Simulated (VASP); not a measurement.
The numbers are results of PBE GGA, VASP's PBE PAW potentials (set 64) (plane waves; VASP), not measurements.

The input files of a VASP run:

KPOINTS:
```
Automatic mesh
0
Gamma
7 7 7
0 0 0
```

### POSCAR
```
Ni3Si
1.0
  3.5802000000   0.0000000000   0.0000000000
  0.0000000000   3.5802000000   0.0000000000
  0.0000000000   0.0000000000   3.5802000000
Si Ni
1 3
Cartesian
  0.1200000001   0.0499999999   0.0000000000
  0.0000000000   1.7901000000   1.7901000000
  1.7901000000   0.0000000000   1.7901000000
  1.7901000000   1.7901000000   0.0000000000
```

**INCAR**
```
LWAVE=.FALSE.
SIGMA=0.1
SYSTEM=Ni3Si
LREAL=.FALSE.   # projection in real space or not
ALGO=Normal   # blocked Davidson
LASPH=.TRUE.
PREC=Accurate
ENCUT=400
NELM=100
LMAXMIX=4   # l cut-off of mixed one-centre charges
NSW=40   # most ionic steps
IBRION=2   # conjugate gradients
ISMEAR=1   # Methfessel-Paxton
LCHARG=.FALSE.
GGA=PE   # PBE
EDIFFG=-0.01   # ionic stop
EDIFF=1E-6
ISIF=2
```

POTCAR, in this order: Si Ni (PBE.64 set). Program: vasp_std.

The resulting files:

File OUTCAR:
```
 ion  position               nearest neighbor table
   1  0.034  0.014  0.000-   4 2.41   3 2.45   3 2.45   4 2.48   2 2.50   2 2.50   2 2.57   2 2.57
                             4 2.58   3 2.62   3 2.62   4 2.65
   2  0.000  0.500  0.500-   1 2.50   1 2.50   4 2.53   3 2.53   4 2.53   3 2.53   3 2.53   4 2.53
                             4 2.53   3 2.53   1 2.57   1 2.57
   3  0.500  0.000  0.500-   1 2.45   1 2.45   4 2.53   2 2.53   4 2.53   2 2.53   4 2.53   4 2.53
                             2 2.53   2 2.53   1 2.62   1 2.62
   4  0.500  0.500  0.000-   1 2.41   1 2.48   2 2.53   3 2.53   2 2.53   3 2.53   3 2.53   3 2.53
                             2 2.53   2 2.53   1 2.58   1 2.65
  LATTYP: Found a simple cubic cell.
 ALAT       =     3.5802000000
 Subroutine PRICEL returns:
 Original cell was already a primitive cell.
 Subroutine GETGRP returns: Found  2 space group operations
The static configuration has the point symmetry C_1h.
The dynamic configuration has the point symmetry C_1h.
 Subroutine INISYM returns: Found  2 space group operations
 Subroutine IBZKPT returns following result:
 Found    100 irreducible k-points:

 Following reciprocal coordinates:
            Coordinates               Weight
  0.000000  0.000000  0.000000      1.000000
  0.142857  0.000000  0.000000      2.000000
  0.000000  0.142857  0.000000      2.000000
  0.000000  0.000000  0.142857      2.000000
  0.285714  0.000000  0.000000      2.000000
  0.000000  0.285714  0.000000      2.000000
  0.000000  0.000000  0.285714      2.000000
  0.428571  0.000000  0.000000      2.000000
  0.000000  0.428571  0.000000      2.000000
  0.000000  0.000000  0.428571      2.000000
  0.142857  0.142857  0.000000      2.000000
  0.000000  0.142857  0.142857      4.000000
  0.142857  0.000000  0.142857      4.000000
 -0.142857  0.142857  0.000000      2.000000
  0.285714  0.142857  0.000000      2.000000
  0.000000  0.285714  0.142857      4.000000
  0.142857  0.000000  0.285714      4.000000
 -0.142857  0.285714  0.000000      2.000000
 -0.285714  0.000000  0.142857      4.000000
  0.000000  0.142857  0.285714      4.000000
  0.285714 -0.142857  0.000000      2.000000
  0.142857  0.285714  0.000000      2.000000
  0.428571  0.142857  0.000000      2.000000
  0.000000  0.428571  0.142857      4.000000
  0.142857  0.000000  0.428571      4.000000
 -0.142857  0.428571  0.000000      2.000000
 -0.428571  0.000000  0.142857      4.000000
  0.000000  0.142857  0.428571      4.000000
  0.428571 -0.142857  0.000000      2.000000
  0.142857  0.428571  0.000000      2.000000
  0.285714  0.285714  0.000000      2.000000
  0.000000  0.285714  0.285714      4.000000
  0.285714  0.000000  0.285714      4.000000
 -0.285714  0.285714  0.000000      2.000000
  0.428571  0.285714  0.000000      2.000000
  0.000000  0.428571  0.285714      4.000000
  0.285714  0.000000  0.428571      4.000000
 -0.285714  0.428571  0.000000      2.000000
 -0.428571  0.000000  0.285714      4.000000
  0.000000  0.285714  0.428571      4.000000
   k-points           NKPTS =    100   k-points in BZ     NKDIM =    100   number of bands    NBANDS=     21
   number of dos      NEDOS =    301   number of ions     NIONS =      4
   total plane-waves  NPLWV =  13824
   dimension x,y,z NGX =    24 NGY =   24 NGZ =   24
   dimension x,y,z NGXF=    48 NGYF=   48 NGZF=   48
   ions per type =               1   3
   PREC   = accura    normal or accurate (medium, high low for compatibility)
   ISTART =      0    job   : 0-new  1-cont  2-samecut
   ICHARG =      2    charge: 1-file 2-atom 10-const
   ISPIN  =      1    spin polarized calculation?
   LNONCOLLINEAR =      F non collinear calculations
   LSORBIT =      F    spin-orbit coupling
   INIWAV =      1    electr: 0-lowe 1-rand  2-diag
...
```

### OSZICAR
```
       N       E                     dE             d eps       ncg     rms          rms(c)
DAV:   1     0.177441647619E+03    0.17744E+03   -0.13330E+04  4208   0.175E+03
DAV:   2    -0.175659174970E+02   -0.19501E+03   -0.18787E+03  4200   0.340E+02
DAV:   3    -0.269310342598E+02   -0.93651E+01   -0.89996E+01  4608   0.982E+01
DAV:   4    -0.271589884754E+02   -0.22795E+00   -0.22695E+00  4836   0.136E+01
DAV:   5    -0.271675091232E+02   -0.85206E-02   -0.85164E-02  4985   0.249E+00    0.184E+01
DAV:   6    -0.275438838938E+02   -0.37637E+00   -0.58387E+01  4741   0.123E+02    0.183E+01
DAV:   7    -0.235922944504E+02    0.39516E+01   -0.17126E+01  4718   0.688E+01    0.359E+00
DAV:   8    -0.236235615973E+02   -0.31267E-01   -0.91563E-01  6056   0.161E+01    0.301E+00
DAV:   9    -0.235824805195E+02    0.41081E-01   -0.28332E-01  5654   0.200E+01    0.189E+00
DAV:  10    -0.235552850354E+02    0.27195E-01   -0.58834E-02  5762   0.771E+00    0.471E-01
DAV:  11    -0.235551310700E+02    0.15397E-03   -0.97749E-03  6214   0.222E+00    0.450E-01
DAV:  12    -0.235536764115E+02    0.14547E-02   -0.40155E-03  5980   0.221E+00    0.118E-01
DAV:  13    -0.235536741476E+02    0.22639E-05   -0.45485E-04  6205   0.492E-01    0.335E-02
DAV:  14    -0.235536678690E+02    0.62786E-05   -0.40605E-05  4635   0.815E-02    0.127E-02
DAV:  15    -0.235536647179E+02    0.31511E-05   -0.41836E-06  4776   0.305E-02    0.414E-03
DAV:  16    -0.235536644881E+02    0.22983E-06   -0.10845E-06  2400   0.127E-02
   1 F= -.23553664E+02 E0= -.23554961E+02  d E =-.235537E+02
       N       E                     dE             d eps       ncg     rms          rms(c)
DAV:   1    -0.235655278347E+02   -0.11863E-01   -0.14919E+00  4230   0.828E+00    0.168E-01
DAV:   2    -0.235672835060E+02   -0.17557E-02   -0.24084E-02  4896   0.191E+00    0.145E-01
DAV:   3    -0.235674674577E+02   -0.18395E-03   -0.23600E-03  6220   0.158E+00    0.234E-01
DAV:   4    -0.235670357650E+02    0.43169E-03   -0.11337E-03  6230   0.122E+00    0.680E-02
DAV:   5    -0.235669757019E+02    0.60063E-04   -0.27829E-04  5410   0.308E-01    0.261E-02
DAV:   6    -0.235669752508E+02    0.45110E-06   -0.44399E-05  5486   0.165E-01    0.236E-02
DAV:   7    -0.235669724542E+02    0.27965E-05   -0.13766E-05  5319   0.143E-01    0.128E-02
DAV:   8    -0.235669711466E+02    0.13077E-05   -0.42145E-06  3999   0.501E-02    0.421E-03
DAV:   9    -0.235669710640E+02    0.82547E-07   -0.95895E-07  2355   0.197E-02
   2 F= -.23566971E+02 E0= -.23568282E+02  d E =-.133066E-01
       N       E                     dE             d eps       ncg     rms          rms(c)
DAV:   1    -0.235707317982E+02   -0.37607E-02   -0.40564E+00  4245   0.137E+01    0.283E-01
DAV:   2    -0.235757824166E+02   -0.50506E-02   -0.67849E-02  4884   0.330E+00    0.284E-01
DAV:   3    -0.235760602831E+02   -0.27787E-03   -0.70955E-03  6050   0.276E+00    0.362E-01
DAV:   4    -0.235750008155E+02    0.10595E-02   -0.28681E-03  6129   0.186E+00    0.117E-01
DAV:   5    -0.235748059610E+02    0.19485E-03   -0.75102E-04  5517   0.490E-01    0.456E-02
DAV:   6    -0.235748158708E+02   -0.99098E-05   -0.16442E-04  5547   0.363E-01    0.568E-02
DAV:   7    -0.235747953765E+02    0.20494E-04   -0.61483E-05  5575   0.301E-01    0.189E-02
DAV:   8    -0.235747930961E+02    0.22804E-05   -0.14229E-05  6129   0.655E-02    0.714E-03
DAV:   9    -0.235747927021E+02    0.39405E-06   -0.15699E-06  2488   0.317E-02
   3 F= -.23574793E+02 E0= -.23576108E+02  d E =-.211282E-01
       N       E                     dE             d eps       ncg     rms          rms(c)
DAV:   1    -0.235799498683E+02   -0.51568E-02   -0.20308E+00  4200   0.959E+00    0.145E-01
DAV:   2    -0.235820862390E+02   -0.21364E-02   -0.23493E-02  4918   0.211E+00    0.188E-01
DAV:   3    -0.235819410016E+02    0.14524E-03   -0.14251E-03  5202   0.114E+00    0.115E-01
DAV:   4    -0.235818265052E+02    0.11450E-03   -0.42240E-04  5484   0.547E-01    0.710E-02
DAV:   5    -0.235817543004E+02    0.72205E-04   -0.22627E-04  6312   0.265E-01    0.276E-02
DAV:   6    -0.235817581545E+02   -0.38541E-05   -0.58535E-05  5894   0.244E-01    0.383E-02
DAV:   7    -0.235817479344E+02    0.10220E-04   -0.29200E-05  5603   0.208E-01    0.894E-03
DAV:   8    -0.235817473679E+02    0.56647E-06   -0.43197E-06  4017   0.305E-02
   4 F= -.23581747E+02 E0= -.23583080E+02  d E =-.695467E-02
       N       E                     dE             d eps       ncg     rms          rms(c)
DAV:   1    -0.235823226693E+02   -0.57473E-03   -0.10045E+00  4200   0.673E+00    0.970E-02
DAV:   2    -0.235833208495E+02   -0.99818E-03   -0.11050E-02  4895   0.141E+00    0.114E-01
DAV:   3    -0.235832803744E+02    0.40475E-04   -0.58829E-04  5346   0.725E-01    0.809E-02
DAV:   4    -0.235832192213E+02    0.61153E-04   -0.19667E-04  5719   0.379E-01    0.452E-02
DAV:   5    -0.235831906433E+02    0.28578E-04   -0.10174E-04  6398   0.176E-01    0.169E-02
DAV:   6    -0.235831920162E+02   -0.13729E-05   -0.21946E-05  5817   0.150E-01    0.232E-02
DAV:   7    -0.235831883062E+02    0.37100E-05   -0.11026E-05  5140   0.129E-01    0.631E-03
DAV:   8    -0.235831879735E+02    0.33267E-06   -0.16074E-06  2380   0.225E-02
   5 F= -.23583188E+02 E0= -.23584524E+02  d E =-.839527E-02
```

### OUTCAR
```
------------------------ aborting loop because EDIFF is reached ----------------------------------------
  FORCE on cell =-STRESS in cart. coord.  units (eV):
  Direction    XX          YY          ZZ          XY          YZ          ZX
  --------------------------------------------------------------------------------------
  Total       -3.4205681     -3.4218979     -3.4230173     -0.0002096      0.0000000      0.0000000
  in kB     -119.4227210   -119.4691469   -119.5082292     -0.0073189      0.0000000      0.0000000
  external PRESSURE =    -119.4666990 kB  Pullay stress =       0.0000000 kB
  volume of cell :       45.89
      direct lattice vectors                 reciprocal lattice vectors
     3.580200000  0.000000000  0.000000000     0.279314005  0.000000000  0.000000000
     0.000000000  3.580200000  0.000000000     0.000000000  0.279314005  0.000000000
     0.000000000  0.000000000  3.580200000     0.000000000  0.000000000  0.279314005
 POSITION                                       TOTAL-FORCE (eV/Angst)
 -----------------------------------------------------------------------------------
      0.02983      0.01186      0.00000         0.001978      0.002965      0.000000
      0.02971      1.80167      1.79010         0.006614      0.005918      0.000000
      1.81989      0.01288      1.79010        -0.001680     -0.001795      0.000000
      1.82077      1.80378      0.00000        -0.006912     -0.007088      0.000000
 -----------------------------------------------------------------------------------
    total drift:                               -0.000169     -0.000979      0.000074
  FREE ENERGIE OF THE ION-ELECTRON SYSTEM (eV)
  ---------------------------------------------------
  free  energy   TOTEN  =       -23.5831879735 eV

  energy  without entropy=      -23.5871961663  energy(sigma->0) =      -23.58452404

 reached required accuracy - stopping structural energy minimisation
```
(Selected blocks of OUTCAR.)

**CONTCAR**
```
Ni3Si
   1.00000000000000
     3.5802000000000000    0.0000000000000000    0.0000000000000000
     0.0000000000000000    3.5802000000000000    0.0000000000000000
     0.0000000000000000    0.0000000000000000    3.5802000000000000
  Si              Ni
     1     3
Direct
     0.0083329616320692    0.0033128634111381    0.0000000000000000
     0.0082973737080958    0.5032330186273886    0.5000000000000000
     0.5083212824809483    0.0035989500387115    0.5000000000000000
     0.5085660627788859    0.5038208681227653    0.0000000000000000
```

The compound is Ni3Si in the L1_2 structure. In the starting cell atoms are displaced from their ideal sites. This run relaxes the ions in a fixed cell. Symmetry was kept, so distortions that lower it aren't found. The run is not spin-polarised, so no magnetic state was tried.
